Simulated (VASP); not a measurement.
OSZICAR of a VASP run on RuO$_{2}$ (rutile):

OSZICAR:
```
       N       E                     dE             d eps       ncg     rms          rms(c)
DAV:   1     0.555096626013E+03    0.55510E+03   -0.31131E+04  3108   0.176E+03
DAV:   2    -0.248415438190E+02   -0.57994E+03   -0.56405E+03  3493   0.501E+02
DAV:   3    -0.590603482798E+02   -0.34219E+02   -0.33821E+02  3513   0.123E+02
DAV:   4    -0.596911019767E+02   -0.63075E+00   -0.62741E+00  3588   0.165E+01
DAV:   5    -0.597035722001E+02   -0.12470E-01   -0.12468E-01  3655   0.210E+00    0.542E+01
DAV:   6    -0.529125154759E+02    0.67911E+01   -0.58536E+01  3208   0.584E+01    0.179E+01
DAV:   7    -0.514525830580E+02    0.14599E+01   -0.13706E+01  3213   0.353E+01    0.186E+01
DAV:   8    -0.511388024143E+02    0.31378E+00   -0.15495E+00  3506   0.112E+01    0.167E+00
DAV:   9    -0.511281185813E+02    0.10684E-01   -0.70505E-02  3635   0.196E+00    0.520E-01
DAV:  10    -0.511252766319E+02    0.28419E-02   -0.10026E-02  3606   0.803E-01    0.312E-01
DAV:  11    -0.511252071782E+02    0.69454E-04   -0.52839E-04  4278   0.147E-01    0.921E-02
DAV:  12    -0.511251953074E+02    0.11871E-04   -0.55659E-05  3474   0.716E-02    0.208E-02
DAV:  13    -0.511251946809E+02    0.62650E-06   -0.81226E-06  3748   0.204E-02
   1 F= -.51125195E+02 E0= -.51124922E+02  d E =-.511252E+02
       N       E                     dE             d eps       ncg     rms          rms(c)
DAV:   1    -0.511263947816E+02   -0.11995E-02   -0.78712E-02  3128   0.203E+00    0.229E-01
DAV:   2    -0.511256156960E+02    0.77909E-03   -0.18901E-03  3352   0.327E-01    0.969E-02
DAV:   3    -0.511254987202E+02    0.11698E-03   -0.37012E-04  3868   0.126E-01    0.535E-02
DAV:   4    -0.511254825145E+02    0.16206E-04   -0.56236E-05  3529   0.654E-02    0.399E-02
DAV:   5    -0.511254792014E+02    0.33131E-05   -0.97589E-06  3891   0.243E-02    0.885E-03
DAV:   6    -0.511254789977E+02    0.20371E-06   -0.16733E-06  1888   0.803E-03
   2 F= -.51125479E+02 E0= -.51125166E+02  d E =-.284317E-03
```

Which electronic solver shows in the log?

It is blocked Davidson (ALGO = Normal, or the opening steps of other solvers). The INCAR had ALGO = Normal.

Can the final energy be trusted as converged?

Self-consistency was reached. It stopped with EDIFF = 1E-6, NELM = 100, NSW = 60 and EDIFFG = -0.02 after 2 ionic steps (LDA (Ceperley-Alder, Perdew-Zunger), plane waves, VASP's LDA PAW potentials (set 64)).

The compound is RuO2 in the rutile structure. This run relaxes it. Symmetry was kept, so distortions that lower it aren't found. The start is the result of an earlier pass.
